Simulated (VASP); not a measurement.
# A vacancy on the Tc site in a supercell of Tc, part 2 of 3

Wanted: what a vacancy on the Tc site costs in Tc and how the lattice relaxes round it.

VASP 6.6.1; PBEsol; plane waves and PAW (Tc).

So far. Step 2 (The host at zero pressure): The run ended after 8 ionic steps, 0.025 eV below its first step, once forces and stress met EDIFFG = -0.02.

## (3) The supercell without the defect

System of this step: Tc. The cell holds 64 atoms: 64 Tc. Its edges and angles: a = 10.861 Å, b = 10.861 Å, c = 8.685 Å, α = 90.0°, β = 90.0°, γ = 120.0°. It derives from Tc.

The same cell, mesh and cutoff without the defect give the energy to subtract and, in a gapped host, the band edges to count from, so that most errors cancel.

INCAR

```
SYSTEM = Tc
PREC = Normal
ENCUT = 300
EDIFF = 1E-05
NELM = 120
ISMEAR = 1
SIGMA = 0.2
LREAL = Auto
ALGO = Fast
GGA = PS
NBANDS = 272
LASPH = .TRUE.
LORBIT = 11
LWAVE = .FALSE.
LCHARG = .FALSE.
KPAR = 4
NCORE = 2
```

POSCAR

```
Tc
1.0
   10.8614990060      0.0000000000      0.0000000000
   -5.4307495032      9.4063340624      0.0000000000
    0.0000000000      0.0000000000      8.6847348524
Tc
64
Direct
    0.0000000000      0.0000000000      0.0000000000
    0.0000000000      0.0000000000      0.5000000000
    0.0000000000      0.2500000000      0.0000000000
    0.0000000000      0.2500000000      0.5000000000
    0.0000000000      0.5000000000      0.0000000000
    0.0000000000      0.5000000000      0.5000000000
    0.0000000000      0.7500000000      0.0000000000
    0.0000000000      0.7500000000      0.5000000000
    0.2500000000      0.0000000000      0.0000000000
    0.2500000000      0.0000000000      0.5000000000
    0.2500000000      0.2500000000      0.0000000000
    0.2500000000      0.2500000000      0.5000000000
    0.2500000000      0.5000000000      0.0000000000
    0.2500000000      0.5000000000      0.5000000000
    0.2500000000      0.7500000000      0.0000000000
    0.2500000000      0.7500000000      0.5000000000
    0.5000000000      0.0000000000      0.0000000000
    0.5000000000      0.0000000000      0.5000000000
    0.5000000000      0.2500000000      0.0000000000
    0.5000000000      0.2500000000      0.5000000000
    0.5000000000      0.5000000000      0.0000000000
    0.5000000000      0.5000000000      0.5000000000
    0.5000000000      0.7500000000      0.0000000000
    0.5000000000      0.7500000000      0.5000000000
    0.7500000000      0.0000000000      0.0000000000
    0.7500000000      0.0000000000      0.5000000000
    0.7500000000      0.2500000000      0.0000000000
    0.7500000000      0.2500000000      0.5000000000
    0.7500000000      0.5000000000      0.0000000000
    0.7500000000      0.5000000000      0.5000000000
    0.7500000000      0.7500000000      0.0000000000
    0.7500000000      0.7500000000      0.5000000000
    0.0833333333      0.1666666667      0.2500000000
    0.0833333333      0.1666666667      0.7500000000
    0.0833333333      0.4166666667      0.2500000000
    0.0833333333      0.4166666667      0.7500000000
    0.0833333333      0.6666666667      0.2500000000
    0.0833333333      0.6666666667      0.7500000000
    0.0833333333      0.9166666667      0.2500000000
    0.0833333333      0.9166666667      0.7500000000
    0.3333333333      0.1666666667      0.2500000000
    0.3333333333      0.1666666667      0.7500000000
    0.3333333333      0.4166666667      0.2500000000
    0.3333333333      0.4166666667      0.7500000000
    0.3333333333      0.6666666667      0.2500000000
    0.3333333333      0.6666666667      0.7500000000
    0.3333333333      0.9166666667      0.2500000000
    0.3333333333      0.9166666667      0.7500000000
    0.5833333333      0.1666666667      0.2500000000
    0.5833333333      0.1666666667      0.7500000000
    0.5833333333      0.4166666667      0.2500000000
    0.5833333333      0.4166666667      0.7500000000
    0.5833333333      0.6666666667      0.2500000000
    0.5833333333      0.6666666667      0.7500000000
    0.5833333333      0.9166666667      0.2500000000
    0.5833333333      0.9166666667      0.7500000000
    0.8333333333      0.1666666667      0.2500000000
    0.8333333333      0.1666666667      0.7500000000
    0.8333333333      0.4166666667      0.2500000000
    0.8333333333      0.4166666667      0.7500000000
    0.8333333333      0.6666666667      0.2500000000
    0.8333333333      0.6666666667      0.7500000000
    0.8333333333      0.9166666667      0.2500000000
    0.8333333333      0.9166666667      0.7500000000
```

KPOINTS

```
Automatic mesh
0
Gamma
4 4 4
0 0 0
```

The projector-augmented-wave data sets are Tc (PBE family, release 64).

On the command line:

```
$ mpirun -np 8 vasp_std
```

What it wrote:

```text
[banner, memory and clock lines left out]
running    8 mpi-ranks, on    1 nodes
 distrk:  each k-point on    2 cores,    4 groups
 distr:  one band on    2 cores,    1 groups

 POSCAR found type information on POSCAR Tc
 POSCAR found :  1 types and      64 ions
 [... a notice as in an earlier step ...]

 LDA part: xc-table for (Slater+PW92), standard interpolation
 POSCAR, INCAR and KPOINTS ok, starting setup
 FFT: planning ... GRIDC
 FFT: planning ... GRID_SOFT
 FFT: planning ... GRID
 WAVECAR not read
 entering main loop
       N       E                     dE             d eps       ncg     rms          rms(c)
DAV:   1     0.132039905528E+04    0.13204E+04   -0.14688E+05  6608   0.956E+02
DAV:   2    -0.568911198908E+03   -0.18893E+04   -0.17712E+04  6936   0.233E+02
DAV:   3    -0.763147897583E+03   -0.19424E+03   -0.17770E+03  9936   0.530E+01
DAV:   4    -0.773466818554E+03   -0.10319E+02   -0.99377E+01  8968   0.132E+01
DAV:   5    -0.773806108178E+03   -0.33929E+00   -0.33526E+00  9368   0.244E+00    0.144E+02
RMM:   6    -0.731774237531E+03    0.42032E+02   -0.61260E+01  6551   0.161E+01    0.524E+01
RMM:   7    -0.722727715962E+03    0.90465E+01   -0.43833E+01  6671   0.114E+01    0.436E+00
RMM:   8    -0.722819598865E+03   -0.91883E-01   -0.57321E+00  7338   0.307E+00    0.288E+00
RMM:   9    -0.722894472632E+03   -0.74874E-01   -0.16607E+00  7858   0.152E+00    0.204E+00
RMM:  10    -0.722888231072E+03    0.62416E-02   -0.38652E-01  7150   0.117E+00    0.954E-01
RMM:  11    -0.722899325065E+03   -0.11094E-01   -0.12401E-01  8868   0.324E-01    0.266E-01
RMM:  12    -0.722900462413E+03   -0.11373E-02   -0.12596E-02  9000   0.114E-01    0.390E-02
RMM:  13    -0.722900615015E+03   -0.15260E-03   -0.22615E-03  8893   0.454E-02    0.101E-02
RMM:  14    -0.722900661106E+03   -0.46091E-04   -0.48685E-04  8474   0.186E-02    0.134E-02
RMM:  15    -0.722900671542E+03   -0.10436E-04   -0.80577E-05  5650   0.812E-03    0.596E-03
RMM:  16    -0.722900671384E+03    0.15754E-06   -0.15583E-05  4462   0.406E-03
   1 F= -.72290067E+03 E0= -.72288876E+03  d E =-.357480E-01
```

It took 1.9 min on 8 MPI ranks of Intel Xeon 6975P-C (Granite Rapids), shared host; peak memory 4.1 GiB; 15 min of CPU time.

From OUTCAR (step 3):

```text
  LATTYP: Found a hexagonal cell.
 ALAT       =    10.8614990060
 C/A-ratio  =     0.7995889746

 Found     12 irreducible k-points:

   k-points           NKPTS =     12   k-points in BZ     NKDIM =     12   number of bands    NBANDS=    272

   dimension x,y,z NGX =    48 NGY =   48 NGZ =   40
   dimension x,y,z NGXF=    96 NGYF=   96 NGZF=   80

   ENCUT  =  300.0 eV  22.05 Ry    4.70 a.u.  15.34 15.34 12.27*2*pi/ulx,y,z

   NELECT =     448.0000    total number of electrons

 E-fermi :  13.5602

 k-point     1 :       0.0000    0.0000    0.0000
  band No.  band energies     occupation
    ...
    226      13.2561      2.05345
    227      13.2561      2.05345
    228      13.2561      2.05345
    229      13.4271      1.89438
    230      13.4271      1.89437
    231      13.7073      0.05646
    232      13.7073      0.05646
    233      13.7074      0.05645
    234      13.7074      0.05645
    235      13.7074      0.05645
    ...

 k-point     2 :       0.2500    0.0000    0.0000
  band No.  band energies     occupation
    ...
    234      13.5030      1.46268
    235      13.5753      0.87215
    236      13.5753      0.87215
    237      13.5753      0.87213
    238      13.5753      0.87213
    239      13.6399      0.38099
    240      13.6399      0.38095
    241      13.7013      0.07653
    242      13.7013      0.07653
    243      13.7681     -0.05753
    ...

  Total       -0.6041469     -0.6041469     -2.1828622      0.0000000      0.0000000      0.0000000
  in kB       -1.0909036     -1.0909036     -3.9415785      0.0000000      0.0000000      0.0000000
  external PRESSURE =      -2.0411286 kB  Pullay stress =       0.0000000 kB

  energy-cutoff  :      300.00
  volume of cell :      887.29
      direct lattice vectors                 reciprocal lattice vectors
    10.861499006  0.000000000  0.000000000     0.092068323  0.053155671  0.000000000
    -5.430749503  9.406334062  0.000000000     0.000000000  0.106311342  0.000000000
     0.000000000  0.000000000  8.684734852     0.000000000  0.000000000  0.115144563

 POSITION                                       TOTAL-FORCE (eV/Angst)
 -----------------------------------------------------------------------------------
      0.00000      0.00000      0.00000         0.000000      0.000000      0.000000
      0.00000      0.00000      4.34237        -0.000000      0.000000      0.000000
     -1.35769      2.35158      0.00000         0.000000      0.000000     -0.000000
     -1.35769      2.35158      4.34237         0.000000      0.000000     -0.000000
     -2.71537      4.70317      0.00000        -0.000000      0.000000      0.000000
     -2.71537      4.70317      4.34237         0.000000      0.000000     -0.000000
     -4.07306      7.05475      0.00000         0.000000      0.000000     -0.000000
     -4.07306      7.05475      4.34237         0.000000      0.000000     -0.000000
      2.71537      0.00000      0.00000        -0.000000     -0.000000      0.000000
      2.71537      0.00000      4.34237        -0.000000      0.000000      0.000000
      1.35769      2.35158      0.00000         0.000000      0.000000     -0.000000
      1.35769      2.35158      4.34237         0.000000      0.000000     -0.000000
     -0.00000      4.70317      0.00000        -0.000000      0.000000     -0.000000
     -0.00000      4.70317      4.34237         0.000000      0.000000     -0.000000
     -1.35769      7.05475      0.00000         0.000000      0.000000      0.000000
     -1.35769      7.05475      4.34237         0.000000      0.000000      0.000000
      5.43075      0.00000      0.00000         0.000000      0.000000      0.000000
      5.43075      0.00000      4.34237        -0.000000      0.000000      0.000000
      4.07306      2.35158      0.00000        -0.000000      0.000000      0.000000
      4.07306      2.35158      4.34237         0.000000      0.000000     -0.000000
      2.71537      4.70317      0.00000         0.000000      0.000000     -0.000000
      2.71537      4.70317      4.34237         0.000000      0.000000      0.000000
      1.35769      7.05475      0.00000         0.000000      0.000000      0.000000
      1.35769      7.05475      4.34237         0.000000      0.000000      0.000000
      8.14612      0.00000      0.00000         0.000000      0.000000      0.000000
      8.14612      0.00000      4.34237        -0.000000      0.000000      0.000000
      6.78844      2.35158      0.00000         0.000000      0.000000     -0.000000
      6.78844      2.35158      4.34237         0.000000      0.000000     -0.000000
      5.43075      4.70317      0.00000         0.000000      0.000000      0.000000
      5.43075      4.70317      4.34237         0.000000      0.000000     -0.000000
      4.07306      7.05475      0.00000         0.000000      0.000000     -0.000000
      4.07306      7.05475      4.34237         0.000000      0.000000      0.000000
     -0.00000      1.56772      2.17118        -0.000000     -0.000000     -0.000000
     -0.00000      1.56772      6.51355        -0.000000     -0.000000     -0.000000
     -1.35769      3.91931      2.17118         0.000000     -0.000000     -0.000000
     -1.35769      3.91931      6.51355        -0.000000     -0.000000     -0.000000
     -2.71537      6.27089      2.17118        -0.000000     -0.000000      0.000000
     -2.71537      6.27089      6.51355        -0.000000     -0.000000     -0.000000
[...]
-----------------------------------------------------------------------------------
    total drift:                                0.000001     -0.000000     -0.000000

  FREE ENERGIE OF THE ION-ELECTRON SYSTEM (eV)
  ---------------------------------------------------
  free  energy   TOTEN  =      -722.9006713843 eV

  energy  without entropy=     -722.8649234153  energy(sigma->0) =     -722.88875539

 total charge
# of ion       s       p       d       tot
------------------------------------------
    1        0.594   0.749   5.502   6.846
    2        0.594   0.749   5.502   6.846
    3        0.594   0.749   5.502   6.846
    4        0.594   0.749   5.502   6.846
    5        0.594   0.749   5.502   6.846
    6        0.594   0.749   5.502   6.846
    7        0.594   0.749   5.502   6.846
    8        0.594   0.749   5.502   6.846
    9        0.594   0.749   5.502   6.846
   10        0.594   0.749   5.502   6.846
   11        0.594   0.749   5.502   6.846
   12        0.594   0.749   5.502   6.846
   13        0.594   0.749   5.502   6.846
   14        0.594   0.749   5.502   6.846
   15        0.594   0.749   5.502   6.846
   16        0.594   0.749   5.502   6.846
   17        0.594   0.749   5.502   6.846
   18        0.594   0.749   5.502   6.846
   19        0.594   0.749   5.502   6.846
   20        0.594   0.749   5.502   6.846
   21        0.594   0.749   5.502   6.846
   22        0.594   0.749   5.502   6.846
   23        0.594   0.749   5.502   6.846
   24        0.594   0.749   5.502   6.846
   25        0.594   0.749   5.502   6.846
   26        0.594   0.749   5.502   6.846
   27        0.594   0.749   5.502   6.846
   28        0.594   0.749   5.502   6.846
   29        0.594   0.749   5.502   6.846
   30        0.594   0.749   5.502   6.846
   31        0.594   0.749   5.502   6.846
   32        0.594   0.749   5.502   6.846
   33        0.594   0.749   5.502   6.846
   34        0.594   0.749   5.502   6.846
   35        0.594   0.749   5.502   6.846
   36        0.594   0.749   5.502   6.846
   37        0.594   0.749   5.502   6.846
[...]
--------------------------------------------------
tot         38.046  47.961 352.120 438.127

[... 2 parts as in an earlier step ...]

[... 7 further parts left out ...]
```

This step gave:

| Item | Value |
| --- | --- |
| electronic cycles | 16 |
| electrons | 448 |
| free energy (TOTEN) | -722.9007 eV |
| energy at zero smearing | -722.8888 eV |
| Fermi energy | 13.56 eV |

The host is treated as a metal, as its relaxation found a gap under 0.3 eV or none, and only the neutral defect is run.

[end of part 2 of 3]

[Lines on the potential files, build, host, timing and source positions are cut from VASP's logs without a mark.]

[Logs are printed without paths, hosts, clocks, repeated set-up lines and the standing remarks that a program may print on its own settings, such as how far it seeks lower states.]

[Hosts, paths, dates, database ids (printed as entryN), source tags and the programs' standing remarks are cut or masked in the printed files.]

[In band tables of VASP the shares of atoms and orbitals are scaled to a sum of 1 inside the atoms' spheres.]

[Runs that stopped without an error message from VASP are left out.]
